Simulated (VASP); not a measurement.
All values below come from PBE GGA, VASP's PBE PAW potentials (set 64) (plane waves; VASP).

Input for VASP

**INCAR**
```
# general
SYSTEM  = Cr
PREC    = Accurate
ENCUT   = 400
LREAL   = .FALSE.
LASPH   = .TRUE.

# electronic loop
EDIFF   = 1E-6
NELM    = 100
ALGO    = Normal
LMAXMIX = 4

# smearing
ISMEAR  = 1
SIGMA   = 0.1

# functional
GGA     = PE

# spin
ISPIN   = 1

# ions
ISIF    = 2

# output
LWAVE   = .FALSE.
LCHARG  = .FALSE.
LORBIT  = 10
```

**KPOINTS**
```
K-points
0
gamma
 12 12 11
0 0 0
```

### POSCAR
```
Cr
2.8880030
  0.9750561201   0.0000000000   0.0000000000
  0.0000000000   0.9848081875   0.0000000000
  0.0000000000   0.0000000000   1.0000000000
Cr
2
Cart
  0.0000000000   0.0000000000   0.0000000000
  0.4958911164   0.4924040938   0.5000000000
```

POTCAR, in this order: Cr_pv (PBE.64 set). Program: vasp_std.

The run wrote:

File OUTCAR:
```
 ion  position               nearest neighbor table
   1  0.000  0.000  0.000-   2 2.45   2 2.45   2 2.45   2 2.45   2 2.48   2 2.48   2 2.48   2 2.48
  LATTYP: Found a simple orthorhombic cell.
 ALAT       =     2.8159650000
 B/A-ratio  =     1.0100015448
 C/A-ratio  =     1.0255819941
 Subroutine PRICEL returns:
 Original cell was already a primitive cell.
 Subroutine GETGRP returns: Found  8 space group operations
The static configuration has the point symmetry C_2v.
 The point group associated with its full space group is D_2h.
The dynamic configuration has the point symmetry C_2v.
 Subroutine INISYM returns: Found  8 space group operations
 Subroutine IBZKPT returns following result:
 Found    294 irreducible k-points:

 Following reciprocal coordinates:
            Coordinates               Weight
  0.000000  0.000000  0.000000      1.000000
  0.083333  0.000000  0.000000      2.000000
  0.166667  0.000000  0.000000      2.000000
  0.250000  0.000000  0.000000      2.000000
  0.333333  0.000000  0.000000      2.000000
  0.416667  0.000000  0.000000      2.000000
  0.500000  0.000000  0.000000      1.000000
  0.000000  0.083333  0.000000      2.000000
  0.083333  0.083333  0.000000      4.000000
  0.166667  0.083333  0.000000      4.000000
  0.250000  0.083333  0.000000      4.000000
  0.333333  0.083333  0.000000      4.000000
  0.416667  0.083333  0.000000      4.000000
  0.500000  0.083333  0.000000      2.000000
  0.000000  0.166667  0.000000      2.000000
  0.083333  0.166667  0.000000      4.000000
  0.166667  0.166667  0.000000      4.000000
  0.250000  0.166667  0.000000      4.000000
  0.333333  0.166667  0.000000      4.000000
  0.416667  0.166667  0.000000      4.000000
  0.500000  0.166667  0.000000      2.000000
  0.000000  0.250000  0.000000      2.000000
...
```

### OSZICAR
```
       N       E                     dE             d eps       ncg     rms          rms(c)
DAV:   1     0.197700442355E+03    0.19770E+03   -0.12558E+04  9544   0.154E+03
DAV:   2    -0.152090017168E+02   -0.21291E+03   -0.21120E+03  9912   0.454E+02
DAV:   3    -0.222699396110E+02   -0.70609E+01   -0.70036E+01 12448   0.935E+01
DAV:   4    -0.223627480732E+02   -0.92808E-01   -0.92783E-01 11192   0.110E+01
DAV:   5    -0.223648144844E+02   -0.20664E-02   -0.20664E-02 12864   0.129E+00    0.183E+01
DAV:   6    -0.190627557732E+02    0.33021E+01   -0.19455E+01 10016   0.526E+01    0.268E+00
DAV:   7    -0.190362418993E+02    0.26514E-01   -0.16783E-01 10392   0.473E+00    0.156E+00
DAV:   8    -0.190208008307E+02    0.15441E-01   -0.20688E-02 13296   0.191E+00    0.190E-01
DAV:   9    -0.190207639004E+02    0.36930E-04   -0.41090E-03 10696   0.746E-01    0.124E-01
DAV:  10    -0.190206230182E+02    0.14088E-03   -0.54811E-04 10544   0.244E-01    0.388E-02
DAV:  11    -0.190206183011E+02    0.47171E-05   -0.67749E-05 12304   0.934E-02    0.495E-03
DAV:  12    -0.190206199780E+02   -0.16769E-05   -0.30841E-06  9192   0.196E-02    0.252E-03
DAV:  13    -0.190206205926E+02   -0.61454E-06   -0.54395E-07  4840   0.906E-03
   1 F= -.19020621E+02 E0= -.19020670E+02  d E =0.149528E-03
```

File OUTCAR:
```
------------------------ aborting loop because EDIFF is reached ----------------------------------------
  FORCE on cell =-STRESS in cart. coord.  units (eV):
  Direction    XX          YY          ZZ          XY          YZ          ZX
  --------------------------------------------------------------------------------------
  Total        0.2568065     -0.2479197     -1.0074533      0.0000000      0.0000000      0.0000000
  in kB       17.7886238    -17.1730472    -69.7848802      0.0000000      0.0000000      0.0000000
  external PRESSURE =     -23.0564345 kB  Pullay stress =       0.0000000 kB
  volume of cell :       23.13
      direct lattice vectors                 reciprocal lattice vectors
     2.815965000  0.000000000  0.000000000     0.355118050  0.000000000  0.000000000
     0.000000000  2.844129000  0.000000000     0.000000000  0.351601492  0.000000000
     0.000000000  0.000000000  2.888003000     0.000000000  0.000000000  0.346260028
 POSITION                                       TOTAL-FORCE (eV/Angst)
 -----------------------------------------------------------------------------------
      0.00000      0.00000      0.00000         0.119370      0.000000      0.000000
      1.43214      1.42206      1.44400        -0.119370      0.000000      0.000000
 -----------------------------------------------------------------------------------
    total drift:                                0.000023      0.000000      0.000014
  FREE ENERGIE OF THE ION-ELECTRON SYSTEM (eV)
  ---------------------------------------------------
  free  energy   TOTEN  =       -19.0206205926 eV

  energy  without entropy=      -19.0207701208  energy(sigma->0) =      -19.02067044

 total charge

# of ion       s       p       d       tot
------------------------------------------
    1        0.440   6.405   4.211  11.056
    2        0.440   6.405   4.211  11.056
--------------------------------------------------
tot          0.880  12.810   8.423  22.113
```
(Selected blocks of OUTCAR.)

The crystal is Cr in the two-atom bcc cell, distorted on purpose: the cell is strained to orthorhombic and the second atom is moved off the centre along x, hence the forces and the uneven stress. The cell was not relaxed at this level. The run is one of a series of settings (ISPIN = 1, the spin start removed against the base run), some of them coarse on purpose. The run is not spin-polarised, so no magnetic state was tried.
